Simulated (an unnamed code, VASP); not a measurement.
## HfS2: VASP beside the unnamed code

Aim: how closely do two programs agree when they are given the same cell, functional and k mesh? Of the first pair: The structure shown is the end of the unnamed-code relaxation below.

Main program and level: unnamed code; plane waves, with VASP 6.6.1 beside it; PBE with D3(BJ).

### 1. The structure

The cell holds 15 atoms: 5 Hf and 10 S. Its edges and angles: a = 3.609 Å, b = 3.609 Å, c = 76.400 Å, α = 90.0°, β = 90.0°, γ = 120.0°. Vacuum lies along c.

### 2. The unnamed code: relaxation, PBE with D3(BJ)

The unnamed code runs on its PAW soft_1 files.

This run makes the geometry at which the two programs are then compared.

input.yaml

```yaml
crystal:
  lattice:
    - [3.6086892142, 0.0, 0.0]
    - [-1.8043446071, 3.1252165339, 0.0]
    - [0.0, 0.0, 76.40005]
  atoms:
    - { symbol: Hf, position: [0.0, 0.0, 0.1256945768] }
    - { symbol: S, position: [0.3333333333, 0.6666666667, 0.1447521497] }
    - { symbol: S, position: [0.6666666667, 0.3333333333, 0.1065938459] }
    - { symbol: Hf, position: [0.0, 0.0, 0.2013307258] }
    - { symbol: S, position: [0.3333333333, 0.6666666667, 0.2203778681] }
    - { symbol: S, position: [0.6666666667, 0.3333333333, 0.1822819025] }
    - { symbol: Hf, position: [0.0, 0.0, 0.2768322796] }
    - { symbol: S, position: [0.3333333333, 0.6666666667, 0.2958789645] }
    - { symbol: S, position: [0.6666666667, 0.3333333333, 0.2577855946] }
    - { symbol: Hf, position: [0.0, 0.0, 0.3523338333] }
    - { symbol: S, position: [0.3333333333, 0.6666666667, 0.3713826567] }
    - { symbol: S, position: [0.6666666667, 0.3333333333, 0.3332866911] }
    - { symbol: Hf, position: [0.0, 0.0, 0.4279699824] }
    - { symbol: S, position: [0.3333333333, 0.6666666667, 0.4470707132] }
    - { symbol: S, position: [0.6666666667, 0.3333333333, 0.4089124094] }
  periodic: [true, true, false]
kpoints:
  mp_grid: { grid: [9, 9, 1] }
hamiltonian:
  xc: pbe
  dispersion: d3bj
  pseudopotentials: { kind: paw, paw: { folder: soft_1 } }
scf:
  occupations: { method: fixed }
output:
  forces: true
  stress: true
  eigenvalues: true
relax:
  adjacent_minimum: "off"
  f_tol: 0.001
  max_steps: 60
  cell: { stress_2d_tol: 0.002 }
```

Launch:

```sh
dft run input.yaml --threads 8 --pin off --max-ram 20480MiB --backend cpu --events-out ev --progress --plain --runs-dir out
```

Numbers of over 12 decimals in the logs are rounded to 6 here.

The log of the run:

```text
Engine: dft, aarch64-unknown-linux-gnu
Pseudopotentials: kind: paw
Pseudopotential: Hf, paw, valence charge 26, recommended cutoff 420 eV (normal), soft_1/Hf.paw
Pseudopotential: S, paw, valence charge 6, recommended cutoff 420 eV (normal), soft_1/S.paw
Functional definition: PBE
  parameter kappa = 0.804
  parameter beta = 0.066725
  exchange = pbe_x(kappa = kappa, mu = beta*pi^2/3)
  correlation = pbe_c(beta = beta)
Crystal: 15 atoms, lattice volume = 861.635 Å³
Basis set: ecut = 420 eV, 16635 PW (Γ), exchange–correlation on 50×50×1024 points (8 copies of the dense FFT grid, shifted against one another)
Bands: 114, of which v1, the nominal top of the filled ones, is band 95 counted from 1 (94 counted from 0)
Symmetry: 12 space group operations
Space group: P-3m1 (ITA 164), of the structure as read, at distance tolerance 9.5e-5 Å
k-points: 12 of 81
Non-local potential: Hf, projectors of the file, l = 0: 3, l = 1: 2, l = 2: 2, l = 3: 3
Non-local potential: S, projectors of the file, l = 0: 2, l = 1: 2, l = 2: 1
PAW form: soft (Blöchl's): semilocal exchange-correlation on the pseudo side does not see the compensation charge
PAW one-centre angular grid: Hf, 590 points (default); XC on 64 Gauss nodes
PAW one-centre angular grid: S, 110 points (default); XC on 64 Gauss nodes
Initial density: superposition of atomic densities (neutral atoms: chi_scale 0, normalization atom)
Initial wavefunctions: pseudopotential atomic-orbital guess
Functional: x = pbe(κ = 0.804, μ = 0.219515), c = pbe(β = 0.066725)
SCF iter   1: F=—  HF=-87663.975149 eV  |F-HF|=—  |Δ(HF+E_count)|=         —  Δρ=3.26e-2  dr2=1.45e1  ethr=3.10e-3  ⟨swp⟩=7.0  Hψ=6510  notcnv=0  defer=161
preconditioner: auto → Resta (q_TF=auto, 2.121 Å⁻¹)  ε∞=2.8  [insulator: Δε(μ)=1.973 eV  Ē_g=11.529 eV  n_scr=152 (ndim 8)  ℏωp=15.5 eV  f_vac=0.616  ε∞_Penn≈2.8  vacuum switching on, ρ_ref=9.6e-3 e/Å³]
SCF iter   2: F=—  HF=-87659.974357 eV  |F-HF|=—  |Δ(HF+E_count)|=    4.00e0  Δρ=1.28e-2  dr2=1.53e0  ethr=3.10e-3  ⟨swp⟩=4.4  Hψ=3250  notcnv=0  defer=156
SCF iter   3: F=—  HF=-87659.713442 eV  |F-HF|=—  |Δ(HF+E_count)|=   2.61e-1  Δρ=6.25e-3  dr2=2.78e-1  ethr=8.08e-4  ⟨swp⟩=3.0  Hψ=2981  notcnv=0  defer=192
SCF iter   4: F=—  HF=-87659.726873 eV  |F-HF|=—  |Δ(HF+E_count)|=   1.34e-2  Δρ=2.79e-3  dr2=4.22e-2  ethr=1.46e-4  ⟨swp⟩=3.4  Hψ=3091  notcnv=0  defer=201
SCF iter   5: F=—  HF=-87659.733754 eV  |F-HF|=—  |Δ(HF+E_count)|=   6.88e-3  Δρ=5.68e-4  dr2=4.41e-3  ethr=2.22e-5  ⟨swp⟩=3.0  Hψ=2698  notcnv=0  defer=204
SCF iter   6: F=—  HF=-87659.732408 eV  |F-HF|=—  |Δ(HF+E_count)|=   1.35e-3  Δρ=2.34e-4  dr2=2.17e-3  ethr=2.32e-6  ⟨swp⟩=3.2  Hψ=3072  notcnv=0  defer=204
SCF iter   7: F=—  HF=-87659.732267 eV  |F-HF|=—  |Δ(HF+E_count)|=   1.41e-4  Δρ=1.15e-4  dr2=1.90e-4  ethr=1.14e-6  ⟨swp⟩=2.8  Hψ=1825  notcnv=0  defer=204
SCF iter   8: F=—  HF=-87659.732360 eV  |F-HF|=—  |Δ(HF+E_count)|=   9.32e-5  Δρ=5.14e-5  dr2=2.65e-5  ethr=1.00e-7  ⟨swp⟩=3.0  Hψ=2923  notcnv=0  defer=198
SCF iter   9: F=—  HF=-87659.732867 eV  |F-HF|=—  |Δ(HF+E_count)|=   5.07e-4  Δρ=2.97e-5  dr2=4.97e-5  ethr=1.39e-8  ⟨swp⟩=2.9  Hψ=3037  notcnv=0  defer=191
SCF iter  10: F=—  HF=-87659.732862 eV  |F-HF|=—  |Δ(HF+E_count)|=   5.27e-6  Δρ=8.77e-6  dr2=1.70e-6  ethr=1.39e-8  ⟨swp⟩=2.8  Hψ=2141  notcnv=0  defer=192
SCF iter  11: F=—  HF=-87659.732862 eV  |F-HF|=—  |Δ(HF+E_count)|=   4.14e-8  Δρ=3.27e-6  dr2=1.10e-7  ethr=8.93e-10  ⟨swp⟩=3.1  Hψ=3137  notcnv=0  defer=192
SCF iter  12: F=-87659.732862 eV  HF=-87659.732862 eV  |F-HF|=4.19e-8  |Δ(HF+E_count)|=   2.26e-8  Δρ=1.92e-6  dr2=5.20e-8  ethr=5.26e-11  ⟨swp⟩=30.6  Hψ=12209  notcnv=0
SCF 1 converged in 12 iterations: F = -87659.732862 eV  dr2 = 5.20e-8
  greatest PAW one-centre occupation: 0.999 electrons in one spin orbital (limit 2), on the Hf atom at site 12 (counted from 0), in its partial waves of l = 0
relax step   1: F+E_penalty+E_count = -87659.73286187 eV  Δ(F+E_penalty+E_count) = +0.000e0 eV  max|allowed force component| = 1.901e-4 eV/Å  Δτ_max = 0.0000 Å  P = -0.005 N/m  Ω = 861.635 Å³  fix = [c, alpha, beta]  reactions: c -0.000 N/m  (12 SCF iters, dr2 threshold 1.00e-7 eV, accepted)
Crystal: 15 atoms, lattice volume = 861.587 Å³
Initial density: handed on by an earlier stage of this run
Initial wavefunctions: those handed on with the density
iter 1 solved again at ethr=3.69e-10 eV; its pass at ethr=3.10e-3 eV (dr2=7.01e-7 eV) is discarded
SCF iter   1: F=—  HF=-87659.732814 eV  |F-HF|=—  |Δ(HF+E_count)|=         —  Δρ=8.52e-6  dr2=7.31e-7  ethr=3.69e-10  ⟨swp⟩=3.8  Hψ=5533  notcnv=0
preconditioner: auto → Resta (q_TF=auto, 2.121 Å⁻¹)  ε∞=2.8  [insulator: Δε(μ)=1.042 eV  Ē_g=11.639 eV  n_scr=152 (ndim 8)  ℏωp=15.5 eV  f_vac=0.619  ε∞_Penn≈2.8  vacuum switching on, ρ_ref=9.8e-3 e/Å³]
[...]
SCF converged after 14 iterations
Free energy (F): -87659.732863 eV
Harris-Foulkes:  -87659.732863 eV  (|F-HF|=9.31e-10)
Internal energy: -87659.732863 eV  (E = F + TS)
E sigma→0 (E₀):  -87659.732863 eV
Fermi energy:    -6.259499 eV
--- Per-component energies (eV) ---
  E_band       = -3951.221550
  E_kinetic    = 3084.162730
  E_local      = -2831123.015259  (includes V_loc(G=0)·N_el)
  E_nonlocal   = 650.479920
  E_hartree    = 1412965.890138
  E_xc         = -2220.866584
  E_vxc        = -2099.693619  (∫ρ·V_xc dr)
  E_paw        = -44574.411373  (= ΣΔE_a)
  E_vpaw       = -394.936217  (= ΣTr[D̂ρ^β])
  E_aug_tail   = 0.000409  (compensation charges beyond the density's cutoff)
  E_ewald      = 1373562.775706
  E_disp       = -4.748550  (pairwise vdW)
  E_smearing   = -0.000000  (= −TS)
  E_closure    = 0.000000  (closes the sum)
  Σ components = -87659.732863   (vs F -87659.732863, Δ=0.00e0)
--- Forces (eV/Å), atoms counted from 1 ---
  atom   1  Hf     0.00000000    -0.00000000    -0.00004572
  atom   2  S     -0.00000000    -0.00000000    -0.00002471
  atom   3  S     -0.00000000     0.00000000     0.00002368
  atom   4  Hf    -0.00000000    -0.00000000     0.00003189
  atom   5  S      0.00000000    -0.00000000    -0.00004356
  atom   6  S      0.00000000     0.00000000     0.00005329
  atom   7  Hf     0.00000000    -0.00000000     0.00000000
  atom   8  S      0.00000000    -0.00000000    -0.00002331
  atom   9  S      0.00000000     0.00000000     0.00002331
  atom  10  Hf    -0.00000000     0.00000000    -0.00003189
  atom  11  S      0.00000000    -0.00000000    -0.00005329
  atom  12  S      0.00000000     0.00000000     0.00004356
  atom  13  Hf     0.00000000     0.00000000     0.00004572
  atom  14  S     -0.00000000    -0.00000000    -0.00002368
  atom  15  S      0.00000000     0.00000000     0.00002471
  max |Σ_I F_I| component: 3.67e-17 eV/Å
--- 2D stress c σ (N/m, compression-positive) ---
        0.000240       0.000000       0.000000
        0.000000       0.000240       0.000000
        0.000000       0.000000       0.000000
  P = ½ c Tr σ = 0.0002 N/m
--- Band table (eV; the first three rows and the last of 12) ---
  k-point 0: bands = [... 91 lower, -6.3222, -6.3021, -6.3021, -6.2719, -4.3206, -4.3206, -4.3055, -4.3055, ... 15 higher]
  k-point 1: bands = [... 91 lower, -6.6403, -6.6118, -6.5237, -6.2595, -4.3366, -4.3171, -4.2961, -4.2818, ... 15 higher]
  k-point 2: bands = [... 91 lower, -7.0339, -6.8508, -6.6602, -6.5133, -4.6460, -4.6402, -4.6278, -4.6103, ... 15 higher]
  k-point 11: bands = [... 91 lower, -8.1009, -8.1009, -8.0382, -7.9303, -3.6202, -3.5702, -3.5104, -3.4596, ... 15 higher]
--- Relaxed structure (3 steps of the walk, 2 accepted, 1 SCFs on fresh bases) ---
  F+E_penalty+E_count = -87659.73286312 eV   max|allowed force component| = 5.329e-5 eV/Å   (the final SCF, on the basis selected at the relaxed cell)
  cell:  # Å, volume = 861.6111 Å³
    - [3.608640, 0.0, 0]
    - [-1.804320, 3.125174, 0]
    - [0, 0, 76.40005]
  atoms:
    - { symbol: Hf, position: [0, 0, 0.125694] }
    - { symbol: S, position: [0.333333, 0.666667, 0.144752] }
    - { symbol: S, position: [0.666667, 0.333333, 0.106593] }
    - { symbol: Hf, position: [0, 0, 0.201330] }
    - { symbol: S, position: [0.333333, 0.666667, 0.220378] }
    - { symbol: S, position: [0.666667, 0.333333, 0.182281] }
    - { symbol: Hf, position: [0, 0, 0.276832] }
    - { symbol: S, position: [0.333333, 0.666667, 0.295879] }
    - { symbol: S, position: [0.666667, 0.333333, 0.257785] }
    - { symbol: Hf, position: [0, 0, 0.352334] }
    - { symbol: S, position: [0.333333, 0.666667, 0.371384] }
    - { symbol: S, position: [0.666667, 0.333333, 0.333287] }
    - { symbol: Hf, position: [0, 0, 0.427971] }
    - { symbol: S, position: [0.333333, 0.666667, 0.447072] }
    - { symbol: S, position: [0.666667, 0.333333, 0.408913] }
```

The job ended after 81 s (8 threads of Arm Neoverse V1, shared host; peak memory 4 GiB).

[end of part 1 of 3]

[Lines on the potential files, build, host, timing and source positions are cut from VASP's logs without a mark.]

[Logs are printed without paths, hosts, clocks, repeated set-up lines and the standing remarks that a program may print on its own settings, such as how far it seeks lower states.]

[Hosts, paths, dates, database ids (printed as entryN), source tags and the programs' standing remarks are cut or masked in the printed files.]

[VASP runs that did not converge can be left out without a line of their own.]
